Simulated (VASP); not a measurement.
A run of VASP 6.6.1 is set up as follows.

File INCAR:

```
SYSTEM = Ag3Sb
PREC     = Accurate       ! precision mode
ENCUT    = 520            ! plane-wave cutoff, eV
EDIFF    = 1E-6           ! SCF threshold, eV
ISMEAR   = -1             ! smearing method
SIGMA    = 0.1            ! smearing width, eV
LREAL    = .FALSE.        ! projectors in reciprocal space
LASPH    = .TRUE.         ! aspherical terms in the spheres
NELM     = 100            ! most SCF steps
ALGO     = Fast           ! electronic algorithm
ISIF     = 2              ! what is computed and relaxed
LWAVE    = .FALSE.        ! write WAVECAR
LCHARG   = .TRUE.         ! write CHGCAR
GGA      = CA             ! functional
LELF     = .TRUE.         ! ELF
LVHAR    = .TRUE.       
NBANDS   = 48             ! bands
```

The input KPOINTS:

```
Automatic mesh
0
Gamma
  3 4 4
  0 0.5 0.5
```

File POSCAR:

```
Ag3Sb
1.0
    5.9464018800      0.0361293800     -0.0209612500
    0.0292539700      4.7905104300     -0.0100648500
   -0.0183367500     -0.0108745900      5.1762621800
Ag Sb
6 2
Direct
    0.2586330000      0.0056620000      0.8369620000
    0.7576860000      0.0002430000      0.8419130000
    0.7550080000      0.4932030000      0.1712490000
    0.2497780000      0.5076300000      0.1559930000
    0.9989130000      0.4978070000      0.6745370000
    0.5005630000      0.0038770000      0.3227870000
    0.9918910000      0.0172790000      0.3216050000
    0.4987500000      0.4924320000      0.6638870000
```

Potentials or basis: VASP PAW LDA potentials, release 64 (Ag, Sb).

Command:

```console
$ cat potpaw_LDA.64/Ag/POTCAR potpaw_LDA.64/Sb/POTCAR > POTCAR
$ mpirun -np 1 vasp_std > vasp.out
```

(1) What does it give for the pressure?

(2) Estimate the largest force.

(3) Predict the band gap on the k mesh.

## Answers

(1) -1.9 GPa.

(2) 0.620 eV/Å.

(3) none (metal or under the smearing width).

Run time: the LDA single point behind this (8 atoms in its input) needed 88 s of wall time on one MPI rank of Intel Xeon 6975P-C (Granite Rapids). The host was shared with other jobs, which can slow a run.
